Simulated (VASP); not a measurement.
These are PBE GGA, VASP's PBE PAW potentials (set 64) (plane waves; VASP) values and carry that method's errors.

A VASP calculation is set up with these files.

### KPOINTS
```
Automatic mesh
0
Gamma
6 6 1
0 0 0
```

**INCAR**
```
ALGO = Normal
DIPOL = 0.5 0.5 0.5
EDIFF = 1E-6
ENCUT = 400
GGA = PE
IDIPOL = 3
ISMEAR = 1
LASPH = .True.
LCHARG = .False.
LDIPOL = .True.
LMAXMIX = 4
LORBIT = 11
LREAL = .False.
LVHAR = .True.
LWAVE = .False.
NELM = 100
NELMIN = 4
PREC = Normal
SIGMA = 0.1
SYSTEM = Al3Sc(111) slab
```

**POSCAR**
```
Al3Sc(111) slab
1
    5.8081522746     0.0000000000     0.0000000000
   -2.9040761373     5.0300071042     0.0000000000
    0.0000000000     0.0000000000    24.5102215711
Sc Al
4 12
Direct
  0.0000000000   0.0000000000   0.3554099797
  0.3333330000   0.6666670000   0.4534804341
  0.6666670000   0.3333330000   0.5465195659
  0.0000000000   0.0000000000   0.6445900203
  0.5014644505   0.4985355495   0.3491840491
  0.5014644505   0.0029289009   0.3491840491
  0.9970710991   0.4985355495   0.3491840491
  0.8306818071   0.1693181929   0.4496123323
  0.8306818071   0.6613646141   0.4496123323
  0.3386353859   0.1693181929   0.4496123323
  0.1693181929   0.8306818071   0.5503876677
  0.1693181929   0.3386353859   0.5503876677
  0.6613646141   0.8306818071   0.5503876677
  0.4985355495   0.5014644505   0.6508159509
  0.4985355495   0.9970710991   0.6508159509
  0.0029289009   0.5014644505   0.6508159509
```

POTCAR, in this order: Sc_sv Al (PBE.64 set). Program: vasp_std. Read from the step before: WAVECAR.

Q: What will the output report for the number of irreducible k-points (NKPTS), largest plane-wave count, number of space-group operations, FFT grid (NGX, NGY, NGZ)?

A: 
```yaml
number of irreducible k-points (NKPTS): 7
largest_plane_wave_count: 13065
number_of_space_group_operations: 12
FFT grid (NGX, NGY, NGZ): 28 × 28 × 120
```

The cell is a thin slab with vacuum, built from Al3Sc (L1_2): (111) face.
